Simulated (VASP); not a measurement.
# What spin-orbit coupling changes in SnTe

What does spin-orbit coupling change in SnTe, and what does it cost? All runs use PBE. Left out of this account: 1 further run (fields: a reference on another mesh). The start is a cell from a database of measured crystal structures.

Method: PBE; plane waves and PAW (Sn_d, Te), in the first sound run; inputs show where later runs differ, in VASP 6.6.1.

Most raw output is cut from this account.

## (1) The structure

It takes space group Fm-3m (No. 225, cubic). The conventional cell has a = 6.313 Å, b = 6.313 Å, c = 6.313 Å, α = 90.00°, β = 90.00°, γ = 90.00°. Nearest to Sn lie 6 Te at 3.16 Å. Nearest to Te lie 6 Sn at 3.16 Å. Farther neighbours and most contacts between anions are not listed.

## (2) Band structure (PBE)

The mesh alone shows little of the dispersion and can miss band extrema, so KPOINTS_OPT adds a path through the symmetry points after the self-consistent cycle. PBE, the usual starting point, adds the gradient of the density.

File INCAR:

```
SYSTEM = SnTe
PREC = Accurate
ENCUT = 400
EDIFF = 1E-06
NELM = 100
ISMEAR = -1
SIGMA = 0.05
LREAL = .FALSE.
ALGO = Normal
GGA = PE
NBANDS = 22
LORBIT = 11
LWAVE = .FALSE.
LCHARG = .FALSE.
KPAR = 2
```

File POSCAR:

```
SnTe
1.0
    0.0000000000      3.1565000000      3.1565000000
    3.1565000000      0.0000000000      3.1565000000
    3.1565000000      3.1565000000      0.0000000000
Sn Te
1 1
Direct
    0.0000000000      0.0000000000      0.0000000000
    0.5000000000      0.5000000000      0.5000000000
```

File KPOINTS:

```
Automatic mesh
0
Gamma
6 6 6
0 0 0
```

File KPOINTS_OPT:

```
Line mode
16
Line-mode
Reciprocal
  0.00000000   0.00000000   0.00000000 GAMMA
  0.50000000   0.00000000   0.50000000 X

  0.50000000   0.00000000   0.50000000 X
  0.50000000   0.25000000   0.75000000 W

  0.50000000   0.25000000   0.75000000 W
  0.37500000   0.37500000   0.75000000 K

  0.37500000   0.37500000   0.75000000 K
  0.00000000   0.00000000   0.00000000 GAMMA

  0.00000000   0.00000000   0.00000000 GAMMA
  0.50000000   0.50000000   0.50000000 L

  0.50000000   0.50000000   0.50000000 L
  0.62500000   0.25000000   0.62500000 U

  0.62500000   0.25000000   0.62500000 U
  0.50000000   0.25000000   0.75000000 W

  0.50000000   0.25000000   0.75000000 W
  0.50000000   0.50000000   0.50000000 L

  0.50000000   0.50000000   0.50000000 L
  0.37500000   0.37500000   0.75000000 K

  0.62500000   0.25000000   0.62500000 U
  0.50000000   0.00000000   0.50000000 X
```

PAW data sets: Sn_d and Te (PBE family, release 64).

Launch:

```bash
mpirun -np 2 vasp_std
```

Elapsed: 35 s, on 2 MPI ranks of AMD EPYC 9R14 (Zen 4), shared host; peak memory 0.3 GiB; 65 s of CPU time.

Spin-orbit coupling is off here; with elements this heavy it splits and shifts levels by tenths of an eV or more. Beside the point of the least direct gap the conduction band falls away, a mark of inverted bands. Without spin-orbit coupling such bands can cross within one step of the path, so this gap is not established and may be zero.

Numbers from this step:

- electronic steps: 12
- electrons: 20
- bands: 22
- irreducible k points: 16
- symmetry operations: 48
- free energy (TOTEN): -7.548 eV
- energy at zero smearing: -7.547 eV
- Fermi energy: 6.941 eV
- pressure: 1.991 GPa
- metallic: no
- least gap on mesh and path: 0.05850 eV
- least direct gap on mesh and path: 0.08100 eV
- valence top at k: 0.5, 0.5, 0.5
- conduction bottom at k: 0.5083, 0.4833, 0.5083
- least direct gap at k: 0.5, 0.5, 0.5

The electronic bands at the labelled points (eV, zero at the valence-band top; v1 is the highest filled band, c1 the lowest empty one):

| point | v4 | v3 | v2 | v1 | c1 | c2 | c3 | c4 |
| --- | --- | --- | --- | --- | --- | --- | --- | --- |
| Γ | -4.71 | -2.14 | -2.14 | -2.14 | 3.32 | 3.32 | 3.32 | 4.75 |
| 0.47 of the way | -6.27 | -2.97 | -2.97 | -1.71 | 1.68 | 3.11 | 3.76 | 3.76 |
| X | -6.48 | -5.55 | -3.73 | -3.73 | 2.18 | 4.89 | 4.89 | 6.34 |
| 0.53 of the way | -7.04 | -5.33 | -4.15 | -2.44 | 2.82 | 3.03 | 5.18 | 5.83 |
| W | -7.37 | -4.81 | -4.81 | -0.84 | 0.83 | 4.60 | 4.60 | 6.03 |
| 0.47 of the way | -7.39 | -5.06 | -4.21 | -1.56 | 1.59 | 3.88 | 5.10 | 5.26 |
| K | -7.42 | -5.16 | -3.24 | -2.71 | 3.00 | 3.06 | 4.18 | 5.52 |
| 0.53 of the way | -6.81 | -3.27 | -1.62 | -0.34 | 0.64 | 0.81 | 3.54 | 5.06 |
| Γ | -4.71 | -2.14 | -2.14 | -2.14 | 3.32 | 3.32 | 3.32 | 4.75 |
| 0.47 of the way | -6.51 | -2.05 | -2.05 | -1.05 | 1.70 | 1.70 | 1.76 | 5.01 |
| L | -8.32 | -1.81 | -1.81 | 0.00 | 0.08 | 0.36 | 0.36 | 7.75 |
| 0.53 of the way | -8.00 | -3.83 | -2.57 | -1.75 | 1.56 | 1.71 | 3.53 | 5.79 |
| U | -7.42 | -5.16 | -3.24 | -2.71 | 3.00 | 3.06 | 4.18 | 5.52 |
| 0.47 of the way | -7.40 | -5.08 | -4.09 | -1.72 | 1.76 | 3.79 | 4.94 | 5.32 |
| W | -7.37 | -4.81 | -4.81 | -0.84 | 0.83 | 4.60 | 4.60 | 6.03 |
| 0.53 of the way | -8.00 | -3.62 | -3.22 | -0.95 | 0.47 | 2.67 | 3.34 | 6.11 |
| L | -8.32 | -1.81 | -1.81 | 0.00 | 0.08 | 0.36 | 0.36 | 7.75 |
| 0.53 of the way | -8.00 | -3.83 | -2.57 | -1.75 | 1.56 | 1.71 | 3.53 | 5.79 |
| K | -7.42 | -5.16 | -3.24 | -2.71 | 3.00 | 3.06 | 4.18 | 5.52 |
| jump to U | -7.42 | -5.16 | -3.24 | -2.71 | 3.00 | 3.06 | 4.18 | 5.52 |
| 0.47 of the way | -6.86 | -5.44 | -3.59 | -3.36 | 2.62 | 4.15 | 4.41 | 6.08 |
| X | -6.48 | -5.55 | -3.73 | -3.73 | 2.18 | 4.89 | 4.89 | 6.34 |

Of the projections kept (Sn, Te), the largest for each band there; the rest of the weight can lie on other orbitals:

| point | v4 | v3 | v2 | v1 | c1 | c2 | c3 | c4 |
| --- | --- | --- | --- | --- | --- | --- | --- | --- |
| Γ | Sn 0.66 | Te 0.76 | Te 0.76 | Te 0.76 | Sn 0.76 | Sn 0.76 | Sn 0.76 | Te 0.52 |
| X | Sn 0.90 | Te 0.60 | Te 0.66 | Te 0.66 | Sn 0.53 | Sn 0.60 | Sn 0.60 | Te 0.58 |
| W | Sn 0.92 | Te 0.62 | Te 0.62 | Te 0.75 | Sn 0.85 | Te 0.78 | Te 0.78 | Sn 0.72 |
| K | Sn 0.89 | Te 0.61 | Te 0.69 | Sn 0.51 | Sn 0.62 | Te 0.59 | Sn 0.78 | Te 0.63 |
| Γ | Sn 0.66 | Te 0.76 | Te 0.76 | Te 0.76 | Sn 0.76 | Sn 0.76 | Sn 0.76 | Te 0.52 |
| L | Sn 0.84 | Te 0.93 | Te 0.93 | Sn 0.65 | Sn 0.51 | Sn 0.91 | Sn 0.91 | Te 0.73 |

The points sampled leave a gap of 0.06 eV, which may hide a crossing.

## (3) Bands along the symmetry lines (PBE + SOC)

This step: PBE, spin-orbit coupling; plane waves and PAW (Sn_d, Te) (VASP 6.6.1).

The mesh alone shows little of the dispersion and can miss band extrema, so KPOINTS_OPT adds a path through the symmetry points after the self-consistent cycle. Spin-orbit coupling needs spinors and the noncollinear program, where each band holds one electron.

INCAR, as its differences from that of step 2:

```diff
@@ -10,3 +10,8 @@
 GGA = PE
-NBANDS = 22
+LNONCOLLINEAR = .TRUE.
+MAGMOM = 0 0 0 0 0 0
+NBANDS = 32
+GGA_COMPAT = .FALSE.
+LASPH = .TRUE.
+LSORBIT = .TRUE.
 LORBIT = 11
```

POSCAR is that of step 2.

KPOINTS is that of step 2.

KPOINTS_OPT is that of step 2.

Launch:

```bash
mpirun -np 2 vasp_ncl
```

It took 2.2 min on 2 MPI ranks; peak memory 0.54 GiB; 4.1 min of CPU time.

LASPH is switched on together with spin-orbit coupling, so the change from the scalar run holds both.

Numbers from this step:

```
electronic steps                  : 13
bands                             : 32
free energy (TOTEN)               : -7.696 eV
energy at zero smearing           : -7.695 eV
Fermi energy                      : 6.900 eV
pressure                          : 1.966 GPa
least gap on mesh and path        : 0.1845 eV
least direct gap on mesh and path : 0.2370 eV
valence top at k                  : 0.5, 0, 0
least direct gap at k             : 0.5, 0, 0
```

On-site spin-orbit energy by atom:

| atom | on-site spin-orbit energy (eV) |
| --- | --- |
| Sn1 | -0.098 |
| Te2 | -0.202 |

The electronic bands at the labelled points (eV, zero at the valence-band top; v1 is the highest filled band, c1 the lowest empty one):

| point | v4 | v3 | v2 | v1 | c1 | c2 | c3 | c4 |
| --- | --- | --- | --- | --- | --- | --- | --- | --- |
| Γ | -1.76 | -1.76 | -1.76 | -1.76 | 2.89 | 2.89 | 3.71 | 3.71 |
| 0.47 of the way | -2.62 | -2.62 | -1.60 | -1.60 | 1.81 | 1.81 | 3.23 | 3.23 |
| X | -3.84 | -3.84 | -3.41 | -3.41 | 2.30 | 2.30 | 4.63 | 4.63 |
| 0.53 of the way | -4.06 | -4.06 | -2.31 | -2.31 | 2.88 | 2.88 | 3.16 | 3.16 |
| W | -4.63 | -4.63 | -0.73 | -0.73 | 0.94 | 0.94 | 4.61 | 4.61 |
| 0.47 of the way | -4.11 | -4.11 | -1.44 | -1.44 | 1.68 | 1.68 | 3.99 | 3.99 |
| K | -3.19 | -3.19 | -2.54 | -2.54 | 2.91 | 2.91 | 3.36 | 3.36 |
| 0.53 of the way | -1.53 | -1.53 | -0.18 | -0.18 | 0.65 | 0.65 | 1.02 | 1.02 |
| Γ | -1.76 | -1.76 | -1.76 | -1.76 | 2.89 | 2.89 | 3.71 | 3.71 |
| 0.47 of the way | -1.68 | -1.68 | -0.86 | -0.86 | 1.45 | 1.45 | 2.01 | 2.01 |
| L | -1.44 | -1.44 | 0.00 | 0.00 | 0.24 | 0.24 | 0.42 | 0.42 |
| 0.53 of the way | -2.49 | -2.49 | -1.60 | -1.60 | 1.54 | 1.54 | 1.96 | 1.96 |
| U | -3.19 | -3.19 | -2.54 | -2.54 | 2.91 | 2.91 | 3.36 | 3.36 |
| 0.47 of the way | -3.99 | -3.99 | -1.60 | -1.60 | 1.85 | 1.85 | 3.91 | 3.91 |
| W | -4.63 | -4.63 | -0.73 | -0.73 | 0.94 | 0.94 | 4.61 | 4.61 |
| 0.53 of the way | -3.10 | -3.10 | -0.83 | -0.83 | 0.57 | 0.57 | 2.79 | 2.79 |
| L | -1.44 | -1.44 | 0.00 | 0.00 | 0.24 | 0.24 | 0.42 | 0.42 |
| 0.53 of the way | -2.49 | -2.49 | -1.60 | -1.60 | 1.54 | 1.54 | 1.96 | 1.96 |
| K | -3.19 | -3.19 | -2.54 | -2.54 | 2.91 | 2.91 | 3.36 | 3.36 |
| jump to U | -3.19 | -3.19 | -2.54 | -2.54 | 2.91 | 2.91 | 3.36 | 3.36 |
| 0.47 of the way | -3.60 | -3.60 | -3.13 | -3.13 | 2.74 | 2.74 | 4.06 | 4.06 |
| X | -3.84 | -3.84 | -3.41 | -3.41 | 2.30 | 2.30 | 4.63 | 4.63 |

Of the projections kept (Sn, Te), the largest for each band there; the rest of the weight can lie on other orbitals:

| point | v4 | v3 | v2 | v1 | c1 | c2 | c3 | c4 |
| --- | --- | --- | --- | --- | --- | --- | --- | --- |
| Γ | Te 0.75 | Te 0.75 | Te 0.75 | Te 0.75 | Sn 0.77 | Sn 0.77 | Sn 0.76 | Sn 0.76 |
| X | Te 0.66 | Te 0.66 | Te 0.65 | Te 0.65 | Sn 0.53 | Sn 0.53 | Sn 0.60 | Sn 0.60 |
| W | Te 0.59 | Te 0.59 | Te 0.75 | Te 0.75 | Sn 0.85 | Sn 0.85 | Te 0.76 | Te 0.76 |
| K | Te 0.67 | Te 0.67 | Sn 0.50 | Sn 0.50 | Sn 0.56 | Sn 0.56 | Te 0.52 | Te 0.52 |
| Γ | Te 0.75 | Te 0.75 | Te 0.75 | Te 0.75 | Sn 0.77 | Sn 0.77 | Sn 0.76 | Sn 0.76 |
| L | Te 0.93 | Te 0.93 | Sn 0.74 | Sn 0.74 | Sn 0.51 | Sn 0.51 | Sn 0.85 | Sn 0.85 |

The gap is 0.18 eV, indirect, from L to a point between the labelled ones. The run without the coupling left its gap unsettled, so no shift is read. The run took 3.7 times the core time, with 32 spinor bands against 22. The valence top at Γ, threefold or sixfold with spin, splits into a fourfold and a twofold level, 0.81 eV apart.

## (4) Total and projected DOS (PBE)

This step: PBE; plane waves and PAW (Sn_d, Te) (VASP 6.6.1).

Here the states are counted by energy and projected on the atoms.

File INCAR:

```
SYSTEM = SnTe
PREC = Accurate
ENCUT = 400
EDIFF = 1E-06
NELM = 100
ISMEAR = -5
SIGMA = 0.05
LREAL = .FALSE.
ALGO = Normal
GGA = PE
NBANDS = 22
LORBIT = 11
LWAVE = .FALSE.
LCHARG = .FALSE.
KPAR = 2
NEDOS = 2001
```

POSCAR is that of step 3.

KPOINTS is that of step 3.

Launch:

```bash
mpirun -np 2 vasp_std
```

The job ended after 6.4 s (2 MPI ranks; peak memory 0.28 GiB; 11 s of CPU time).

The gap is read on the k-mesh alone, so it is an upper bound where the band edges lie off the mesh.

Numbers from this step:

```yaml
electronic_steps: 12
bands: 22
free_energy_toten: -7.547 eV
fermi_energy: 6.915 eV
pressure: 1.905 GPa
conduction_bottom_at_k: 0.5, 0, 0
gap_on_the_k_mesh: 0.08090 eV
least_direct_gap_on_the_k_mesh: 0.08090 eV
```

The density of states has structure finer than the step of the table below, so its rows give means over 0.5 eV, whole bins alone (the curve runs from -12.0 to 6.83 eV). Peaks (eV: height): total -11.24: 3.86, -3.41: 2.38, 3.49: 2.36, 5.36: 2.33; Te p -3.41: 0.719, -2.14: 0.747, -1.33: 0.468, 3.49: 0.488; Sn p -3.41: 0.317, 1.21: 0.777, 3.49: 0.539, 5.36: 0.396; Sn s -7.69: 1.09, -1.27: 0.237; Te s -11.24: 2.52.

States under -12.0 eV and over 6.8 eV are left out. The density of states by energy, zero at the valence-band top; means over each step; values in states/eV/cell:

| energy (eV) | total | Te p | Sn p | Sn s | Te s | Te d | Sn d |
| --- | --- | --- | --- | --- | --- | --- | --- |
| -11.5 | 2.38 | 0.00307 | 0.0358 | 0.0574 | 1.48 | 1.4e-4 | 0.0110 |
| -11.0 | 0.471 | 2.1e-4 | 0.00524 | 0.00555 | 0.309 | 3.8e-5 | 0.00359 |
| -10.5 | 0 | 0 | 0 | 0 | 0 | 0 | 0 |
| -10.0 | 0 | 0 | 0 | 0 | 0 | 0 | 0 |
| -9.5 | 0 | 0 | 0 | 0 | 0 | 0 | 0 |
| -9.0 | 0 | 0 | 0 | 0 | 0 | 0 | 0 |
| -8.5 | 0.00295 | 2.5e-4 | 9.2e-6 | 0.00139 | 7.1e-5 | 0 | 0 |
| -8.0 | 0.698 | 0.0560 | 0.00293 | 0.340 | 0.0199 | 0.00102 | 9.5e-4 |
| -7.5 | 1.77 | 0.124 | 0.00914 | 0.892 | 0.0732 | 0.00471 | 0.00240 |
| -7.0 | 1.02 | 0.0656 | 0.00687 | 0.505 | 0.0903 | 0.00292 | 0.00182 |
| -6.5 | 0.292 | 0.0198 | 0.00251 | 0.133 | 0.0445 | 3.4e-4 | 4.4e-4 |
| -6.0 | 0.157 | 0.0103 | 0.00158 | 0.0707 | 0.0290 | 3.8e-5 | 1.7e-4 |
| -5.5 | 0.0802 | 0.00894 | 0.00464 | 0.0253 | 0.0118 | 2.7e-5 | 4.4e-5 |
| -5.0 | 0.492 | 0.116 | 0.0709 | 0.0119 | 0.00318 | 8.5e-4 | 0.00159 |
| -4.5 | 0.754 | 0.191 | 0.108 | 0.0101 | 0.00375 | 0.00161 | 0.00388 |
| -4.0 | 1.18 | 0.321 | 0.165 | 0.0195 | 0.00531 | 0.00317 | 0.00779 |
| -3.5 | 1.82 | 0.542 | 0.244 | 0.0269 | 0.00795 | 0.00476 | 0.0146 |
| -3.0 | 1.78 | 0.577 | 0.210 | 0.0364 | 0.00952 | 0.00527 | 0.0198 |
| -2.5 | 1.74 | 0.613 | 0.176 | 0.0457 | 0.00955 | 0.00530 | 0.0239 |
| -2.0 | 1.49 | 0.531 | 0.135 | 0.0728 | 0.00960 | 0.00587 | 0.0230 |
| -1.5 | 1.39 | 0.389 | 0.142 | 0.188 | 0.0220 | 0.0115 | 0.0185 |
| -1.0 | 1.15 | 0.309 | 0.119 | 0.168 | 0.0293 | 0.00951 | 0.0143 |
| -0.5 | 0.190 | 0.0423 | 0.0241 | 0.0273 | 0.00782 | 0.00186 | 0.00194 |
| 0.0 | 0.00509 | 7.6e-4 | 9.8e-4 | 5.8e-4 | 2.2e-4 | 4.1e-5 | 4.4e-6 |
| 0.5 | 0.135 | 0.0169 | 0.0400 | 0.00710 | 0.00342 | 0.00365 | 0.00126 |
| 1.0 | 1.78 | 0.173 | 0.607 | 0.0331 | 0.0583 | 0.0513 | 0.0158 |
| 1.5 | 1.91 | 0.206 | 0.612 | 0.0291 | 0.0624 | 0.0572 | 0.0240 |
| 2.0 | 1.37 | 0.172 | 0.389 | 0.0253 | 0.0343 | 0.0448 | 0.0239 |
| 2.5 | 1.43 | 0.198 | 0.359 | 0.0302 | 0.0230 | 0.0505 | 0.0311 |
| 3.0 | 1.55 | 0.289 | 0.414 | 0.0415 | 0.0178 | 0.0461 | 0.0213 |
| 3.5 | 1.97 | 0.404 | 0.459 | 0.0414 | 0.0191 | 0.0691 | 0.0382 |
| 4.0 | 1.26 | 0.218 | 0.273 | 0.0173 | 0.00787 | 0.0467 | 0.0370 |
| 4.5 | 1.25 | 0.194 | 0.270 | 0.0114 | 0.00675 | 0.0466 | 0.0447 |
| 5.0 | 1.19 | 0.169 | 0.245 | 0.00764 | 0.00549 | 0.0491 | 0.0506 |
| 5.5 | 2.04 | 0.211 | 0.311 | 0.00725 | 0.00744 | 0.117 | 0.118 |
| 6.0 | 0.612 | 0.0334 | 0.0458 | 8.2e-4 | 0.00225 | 0.0506 | 0.0485 |
| 6.5 | 0.749 | 0.0187 | 0.0545 | 8.7e-4 | 0.00268 | 0.0707 | 0.0636 |

The gap on this mesh is 0.08 eV. In the top eV of the valence band the largest shares in the PAW spheres are Te p 25 %, Sn s 15 % and Sn p 11 %; in the lowest eV of the conduction band, Sn p 34 % and Te p 10 %. The rest lies in smaller channels or between the spheres.

## (5) Density of states (PBE + SOC)

This step: PBE, spin-orbit coupling; plane waves and PAW (Sn_d, Te) (VASP 6.6.1).

INCAR, as its differences from that of step 4:

```diff
@@ -10,3 +10,8 @@
 GGA = PE
-NBANDS = 22
+LNONCOLLINEAR = .TRUE.
+MAGMOM = 0 0 0 0 0 0
+NBANDS = 32
+GGA_COMPAT = .FALSE.
+LASPH = .TRUE.
+LSORBIT = .TRUE.
 LORBIT = 11
```

POSCAR is that of step 4.

KPOINTS is that of step 4.

Launch:

```bash
mpirun -np 2 vasp_ncl
```

It took 24 s on 2 MPI ranks; peak memory 0.52 GiB; 43 s of CPU time.

This step gave:

```yaml
electronic_steps: 13
bands: 32
free_energy_toten: -7.695 eV
fermi_energy: 6.790 eV
pressure: 1.941 GPa
gap_on_the_k_mesh: 0.2369 eV
least_direct_gap_on_the_k_mesh: 0.2369 eV
```

On-site spin-orbit energy by atom:

| atom | on-site spin-orbit energy (eV) |
| --- | --- |
| Sn1 | -0.099 |
| Te2 | -0.202 |

(Part 1 of 2 ends here.)

[Lines on the potential files, build, host, timing and source positions are cut from VASP's logs without a mark.]

[Logs are printed without paths, hosts, clocks, repeated set-up lines and the standing remarks that a program may print on its own settings, such as how far it seeks lower states.]

[Hosts, paths, dates, database ids (printed as entryN), source tags and the programs' standing remarks are cut or masked in the printed files.]

[A measured line is paired with the nearest computed mode of its activity, which favours agreement.]

[In band tables of VASP the shares of atoms and orbitals are scaled to a sum of 1 inside the atoms' spheres.]
